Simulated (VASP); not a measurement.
# MnSe (P6_3/mmc) in VASP: single point with PBEsol+U

Aim: the single point of MnSe with PBEsol+U.

All numbers are computed with VASP 6.6.1; they aren't measurements. Logs are shortened: lines on timing, memory, paths and dates and some standing lists are left out, and cuts for length are marked.

## (1) The cell of the first run

It takes space group P6_3/mmc (No. 194, hexagonal). The conventional cell has a = 3.760 Å, b = 3.760 Å, c = 5.657 Å, α = 90.00°, β = 90.00°, γ = 120.00°. Mn (site symmetry -3m) has 6 Se at 2.59 Å and 2 Mn at 2.83 Å within 3.4 Å. Se (site symmetry -6m2) has 6 Mn at 2.59 Å within 3.4 Å.

## (2) Single point, PBEsol+U, collinear spin, ferromagnetic start

INCAR reads:

```
SYSTEM = MnSe
ALGO = Normal ; EDIFF = 1E-6
ENCUT = 520 ; GGA = PS
ISIF = 2 ; ISMEAR = 0
ISPIN = 2 ; LASPH = .True.
LCHARG = .False. ; LDAU = .True.
LDAUJ = 0 0 ; LDAUL = 2 -1
LDAUPRINT = 1 ; LDAUTYPE = 2
LDAUU = 5 0 ; LMAXMIX = 4
LORBIT = 11 ; LREAL = .False.
LWAVE = .False. ; MAGMOM = 5 5 0 0
NBANDS = 31 ; NELM = 150
PREC = Accurate ; SIGMA = 0.05
```

KPOINTS reads:

```
k-points
0
Gamma
  10 10 6
  0 0 0
```

POSCAR reads:

```
MnSe
1.0
    3.7602364705      0.0000000000      0.0000000000
   -1.8801182352      3.2564603077      0.0000000000
    0.0000000000      0.0000000000      5.6573695357
Mn Se
2 2
Direct
    0.0000000000      0.0000000000      0.0000000000
    0.0000000000      0.0000000000      0.5000000000
    0.3333333333      0.6666666667      0.2500000000
    0.6666666667      0.3333333333      0.7500000000
```

Potentials or basis: VASP PAW PBE potentials, release 64 (Mn_pv, Se).

Command:

```bash
$ cat potpaw_PBE.64/Mn_pv/POTCAR potpaw_PBE.64/Se/POTCAR > POTCAR
$ mpirun -np 1 vasp_std > vasp.out
```

OUTCAR:

```text
SYSTEM = MnSe
   EDIFF = 1E-6
   ENCUT = 520
   GGA = PS
   ISIF = 2
   ISMEAR = 0
   ISPIN = 2
   LASPH = .True.
   LORBIT = 11
   LREAL = .False.
   NELM = 150
   PREC = Accurate

 ion  position               nearest neighbor table
   1  0.000  0.000  0.000-   3 2.59   4 2.59   3 2.59   4 2.59   4 2.59   3 2.59   2 2.83   2 2.83

   2  0.000  0.000  0.500-   3 2.59   4 2.59   3 2.59   4 2.59   4 2.59   3 2.59   1 2.83   1 2.83

   3  0.333  0.667  0.250-   1 2.59   2 2.59   1 2.59   2 2.59   1 2.59   2 2.59
   4  0.667  0.333  0.750-   1 2.59   2 2.59   1 2.59   2 2.59   1 2.59   2 2.59

  LATTYP: Found a hexagonal cell.
 ALAT       =     3.7602364705
 C/A-ratio  =     1.5045249362

  Lattice vectors:

 A1 = (   3.7602364705,   0.0000000000,   0.0000000000)
 A2 = (  -1.8801182352,   3.2564603077,   0.0000000000)
 A3 = (   0.0000000000,   0.0000000000,   5.6573695357)

Analysis of symmetry for initial positions (statically):
=====================================================================
 Subroutine PRICEL returns:
 Original cell was already a primitive cell.

 Routine SETGRP: Setting up the symmetry group for a
 hexagonal supercell.

 Subroutine GETGRP returns: Found 24 space group operations
 (whereof 12 operations were pure point group operations)
 out of a pool of 24 trial point group operations.

The static configuration has the point symmetry D_3d.
 The point group associated with its full space group is D_6h.

Analysis of symmetry for dynamics (positions and initial velocities):
=====================================================================
 Subroutine PRICEL returns:
 Original cell was already a primitive cell.

 Routine SETGRP: Setting up the symmetry group for a
 hexagonal supercell.

 Subroutine GETGRP returns: Found 24 space group operations
 (whereof 12 operations were pure point group operations)
 out of a pool of 24 trial point group operations.

The dynamic configuration has the point symmetry D_3d.
 The point group associated with its full space group is D_6h.

Analysis of structural, dynamic, and magnetic symmetry:
=====================================================================
 Subroutine PRICEL returns:
 Original cell was already a primitive cell.

 Routine SETGRP: Setting up the symmetry group for a
 hexagonal supercell.

 Subroutine GETGRP returns: Found 24 space group operations
 (whereof 12 operations were pure point group operations)
 out of a pool of 24 trial point group operations.

The overall configuration has the point symmetry D_3d.
 The point group associated with its full space group is D_6h.

 Subroutine INISYM returns: Found 24 space group operations
 (whereof 12 operations are pure point group operations),
 and found     1 'primitive' translations

----------------------------------------------------------------------------------------

                                     Primitive cell

  volume of cell :      69.2748

  direct lattice vectors                    reciprocal lattice vectors
     3.760236471  0.000000000  0.000000000     0.265940722  0.153540947  0.000000000
    -1.880118235  3.256460308  0.000000000     0.000000000  0.307081894  0.000000000
     0.000000000  0.000000000  5.657369536     0.000000000  0.000000000  0.176760594

  length of vectors
     3.760236471  3.760236470  5.657369536     0.307081894  0.307081894  0.176760594

[... 150 lines left out ...]

  o =  0.0183  v =  0.0000  0.0000  0.0000  0.0000  0.0000 -0.6257  0.3729 -0.0000 -0.4571  0.5104      0.0000  0.0000  0.0000  0.0000  0.0000  0.0000  0.0000  0.0000  0.0000  0.0000
  o =  0.0183  v =  0.0000  0.0000  0.0000  0.0000  0.0000 -0.5104 -0.4571 -0.0000 -0.3729 -0.6257      0.0000  0.0000  0.0000  0.0000  0.0000  0.0000  0.0000  0.0000  0.0000  0.0000
  o =  0.0302  v =  0.0000  0.0000  0.0000  0.0000  0.0000  0.0000 -0.0000 -1.0000  0.0000 -0.0000      0.0000  0.0000  0.0000  0.0000  0.0000  0.0000  0.0000  0.0000  0.0000  0.0000
  o =  0.0947  v =  0.0000  0.0000  0.0000  0.0000  0.0000 -0.4573 -0.5101  0.0000  0.6259  0.3727      0.0000  0.0000  0.0000  0.0000  0.0000  0.0000  0.0000  0.0000  0.0000  0.0000
  o =  0.0947  v =  0.0000  0.0000  0.0000  0.0000  0.0000  0.3727 -0.6259 -0.0000 -0.5101  0.4573      0.0000  0.0000  0.0000  0.0000  0.0000  0.0000  0.0000  0.0000  0.0000  0.0000
  o =  0.9292  v = -0.0000  0.0000 -1.0000 -0.0000  0.0000  0.0000  0.0000  0.0000  0.0000  0.0000      0.0000  0.0000  0.0000  0.0000  0.0000  0.0000  0.0000  0.0000  0.0000  0.0000
  o =  0.9308  v =  0.6214 -0.3776 -0.0000  0.4630 -0.5069  0.0000  0.0000  0.0000  0.0000  0.0000      0.0000  0.0000  0.0000  0.0000  0.0000  0.0000  0.0000  0.0000  0.0000  0.0000
  o =  0.9308  v = -0.5069 -0.4630  0.0000 -0.3776 -0.6214  0.0000  0.0000  0.0000  0.0000  0.0000      0.0000  0.0000  0.0000  0.0000  0.0000  0.0000  0.0000  0.0000  0.0000  0.0000
  o =  0.9609  v = -0.4630 -0.5068  0.0000  0.6214  0.3776  0.0000  0.0000  0.0000  0.0000  0.0000      0.0000  0.0000  0.0000  0.0000  0.0000  0.0000  0.0000  0.0000  0.0000  0.0000
  o =  0.9609  v =  0.3776 -0.6214 -0.0000 -0.5068  0.4630  0.0000  0.0000  0.0000  0.0000  0.0000      0.0000  0.0000  0.0000  0.0000  0.0000  0.0000  0.0000  0.0000  0.0000  0.0000

atom =   2  type =  1  l = 2

 onsite density matrix

spin component  1

  0.9416 -0.0000 -0.0000  0.0144  0.0000
 -0.0000  0.9502  0.0000  0.0000  0.0144
 -0.0000  0.0000  0.9292 -0.0000  0.0000
  0.0144  0.0000 -0.0000  0.9502  0.0000
  0.0000  0.0144  0.0000  0.0000  0.9416

spin component  2

  0.0449 -0.0000 -0.0000  0.0364 -0.0000
 -0.0000  0.0681  0.0000  0.0000  0.0364
 -0.0000  0.0000  0.0302 -0.0000  0.0000
  0.0364  0.0000 -0.0000  0.0681  0.0000
 -0.0000  0.0364  0.0000  0.0000  0.0449

 occupancies and eigenvectors

  o =  0.0183  v =  0.0000  0.0000  0.0000  0.0000  0.0000 -0.6260 -0.3726 -0.0000  0.4573  0.5101      0.0000  0.0000  0.0000  0.0000  0.0000  0.0000  0.0000  0.0000  0.0000  0.0000
  o =  0.0183  v =  0.0000  0.0000  0.0000  0.0000  0.0000 -0.5101  0.4573 -0.0000  0.3726 -0.6260      0.0000  0.0000  0.0000  0.0000  0.0000  0.0000  0.0000  0.0000  0.0000  0.0000
  o =  0.0302  v =  0.0000  0.0000  0.0000  0.0000  0.0000  0.0000  0.0000 -1.0000 -0.0000 -0.0000      0.0000  0.0000  0.0000  0.0000  0.0000  0.0000  0.0000  0.0000  0.0000  0.0000
  o =  0.0947  v =  0.0000  0.0000  0.0000  0.0000  0.0000 -0.4574  0.5099  0.0000 -0.6261  0.3725      0.0000  0.0000  0.0000  0.0000  0.0000  0.0000  0.0000  0.0000  0.0000  0.0000
  o =  0.0947  v =  0.0000  0.0000  0.0000  0.0000  0.0000  0.3725  0.6261 -0.0000  0.5099  0.4574      0.0000  0.0000  0.0000  0.0000  0.0000  0.0000  0.0000  0.0000  0.0000  0.0000
  o =  0.9292  v = -0.0000 -0.0000 -1.0000  0.0000  0.0000  0.0000  0.0000  0.0000  0.0000  0.0000      0.0000  0.0000  0.0000  0.0000  0.0000  0.0000  0.0000  0.0000  0.0000  0.0000
  o =  0.9308  v =  0.6215  0.3776 -0.0000 -0.4630 -0.5068  0.0000  0.0000  0.0000  0.0000  0.0000      0.0000  0.0000  0.0000  0.0000  0.0000  0.0000  0.0000  0.0000  0.0000  0.0000
  o =  0.9308  v = -0.5068  0.4630  0.0000  0.3776 -0.6215  0.0000  0.0000  0.0000  0.0000  0.0000      0.0000  0.0000  0.0000  0.0000  0.0000  0.0000  0.0000  0.0000  0.0000  0.0000
  o =  0.9609  v = -0.4630  0.5068  0.0000 -0.6214  0.3776  0.0000  0.0000  0.0000  0.0000  0.0000      0.0000  0.0000  0.0000  0.0000  0.0000  0.0000  0.0000  0.0000  0.0000  0.0000
  o =  0.9609  v =  0.3776  0.6214 -0.0000  0.5068  0.4630  0.0000  0.0000  0.0000  0.0000  0.0000      0.0000  0.0000  0.0000  0.0000  0.0000  0.0000  0.0000  0.0000  0.0000  0.0000

 number of electron      38.0000005 magnetization       9.9442601

 Free energy of the ion-electron system (eV)
  ---------------------------------------------------
  ext. energy  EPLUGINS =         0.00000000
  ---------------------------------------------------
  free energy    TOTEN  =       -24.26002174 eV

  energy without entropy =      -24.25966667  energy(sigma->0) =      -24.25984420

 E-fermi :   7.1695     XC(G=0): -11.1760

 val. band max:        7.1529200928   @ k =   0.2000  -0.0000   0.0000
 cond. band min:       7.2031453209   @ k =   0.4000   0.0000   0.1667
 fundamental gap:      0.0502252281
 Fermi energy:         7.1695469663

 spin component 1

 k-point     1 :       0.0000    0.0000    0.0000
  band No.  band energies     occupation
      1     -43.7965      1.00000
      2     -43.7033      1.00000
      3     -43.7033      1.00000
      4     -43.6931      1.00000
      5     -43.6931      1.00000
      6     -43.6908      1.00000
[... 1625 lines left out ...]
     30      16.6939      0.00000
     31      17.7614      0.00000

 [... further k-points ...]

------------------------ aborting loop because EDIFF is reached ----------------------------------------

  FORCE on cell =-STRESS in cart. coord.  units (eV):
  Direction    XX          YY          ZZ          XY          YZ          ZX
  --------------------------------------------------------------------------------------
  -------------------------------------------------------------------------------------
  Total        6.7904106      6.7904106     11.6339058      0.0000000      0.0000000      0.0000000
  in kB      157.0475358    157.0475358    269.0671213      0.0000000      0.0000000      0.0000000
  external PRESSURE =     194.3873976 kB  Pullay stress =       0.0000000 kB

 VOLUME and BASIS-vectors are now :
 -----------------------------------------------------------------------------
  energy-cutoff  :      520.00
  volume of cell :       69.27
      direct lattice vectors                 reciprocal lattice vectors
     3.760236471  0.000000000  0.000000000     0.265940722  0.153540947  0.000000000
    -1.880118235  3.256460308  0.000000000     0.000000000  0.307081894  0.000000000
     0.000000000  0.000000000  5.657369536     0.000000000  0.000000000  0.176760594

 POSITION                                       TOTAL-FORCE (eV/Angst)
 -----------------------------------------------------------------------------------
      0.00000      0.00000      0.00000        -0.000000      0.000000      0.000000
      0.00000      0.00000      2.82868        -0.000000      0.000000      0.000000
     -0.00000      2.17097      1.41434         0.000000      0.000000     -0.000000
      1.88012      1.08549      4.24303        -0.000000      0.000000     -0.000000
 -----------------------------------------------------------------------------------
    total drift:                               -0.000000      0.000000      0.000000

  FREE ENERGIE OF THE ION-ELECTRON SYSTEM (eV)
  ---------------------------------------------------
  free  energy   TOTEN  =       -24.2600217373 eV

  energy  without entropy=      -24.2596666707  energy(sigma->0) =      -24.25984420

 total charge

# of ion       s       p       d       tot
------------------------------------------
    1        0.264   6.243   4.948  11.455
    2        0.264   6.243   4.948  11.455
    3        1.446   2.520   0.040   4.007
    4        1.446   2.520   0.040   4.007
--------------------------------------------------
tot          3.420  17.527   9.977  30.924

 magnetization (x)

# of ion       s       p       d       tot
------------------------------------------
    1        0.043   0.051   4.445   4.538
    2        0.043   0.051   4.445   4.538
    3        0.026   0.077   0.018   0.121
    4        0.026   0.077   0.018   0.121
--------------------------------------------------
tot          0.138   0.255   8.925   9.318
```

Run time: 2.1 min. Hardware: 1 thread of AMD EPYC 7R13 (Zen 3), shared host; peak memory 0.28 GiB.

Results:

| Quantity | Value |
| --- | --- |
| Free energy | -24.2600 eV |
| Pressure | 19.4 GPa |
| Net moment | 9.94 μB per cell |
| Site moments | Mn +4.54; Se +0.12 μB |
| Valence electrons inside the program's atomic spheres | Mn 11.46; Se 4.01 |

Levels at points of the mesh, in eV from the Fermi level:
Spin up:
```tsv
k point	band 21	band 22	band 23	band 24	band 25	band 26	band 27	band 28
(0.00, 0.00, 0.00)	-1.73	-0.75	-0.10	-0.10	1.96	1.97	5.42	5.42
(0.50, 0.00, 0.00)	-4.10	-3.91	-1.38	0.18	3.02	3.12	3.88	4.97
(0.00, 0.00, 0.50)	-0.72	-0.72	-0.72	-0.72	3.28	3.28	5.83	5.83
(0.50, 0.00, 0.50)	-1.96	-1.96	-1.45	-1.45	2.48	2.48	5.14	5.14
```
Spin down:
```csv
k point,band 11,band 12,band 13,band 14,band 15,band 16,band 17,band 18
"(0.00, 0.00, 0.00)",-3.30,-1.43,-1.43,-0.51,0.33,1.39,1.39,1.81
"(0.50, 0.00, 0.00)",-4.33,-3.56,-3.52,-3.07,-0.25,2.29,2.59,2.73
"(0.00, 0.00, 0.50)",-2.58,-2.58,-2.58,-2.58,1.46,1.46,2.06,2.06
"(0.50, 0.00, 0.50)",-3.28,-3.28,-2.95,-2.95,1.20,1.20,2.89,2.89
```

Eigenvalues of the final occupation matrices:
```csv
site,spin,trace,eigenvalues
site 1 d,1,4.71,0.93 0.93 0.93 0.96 0.96
site 1 d,2,0.26,0.02 0.02 0.03 0.09 0.09
site 2 d,1,4.71,0.93 0.93 0.93 0.96 0.96
site 2 d,2,0.26,0.02 0.02 0.03 0.09 0.09
```

Caveat: the cell stands under pressure; the PAW data sets were made with another functional, which shifts forces and pressure a little; only a ferromagnetic start was run, and an antiferromagnetic order may lie lower in energy.
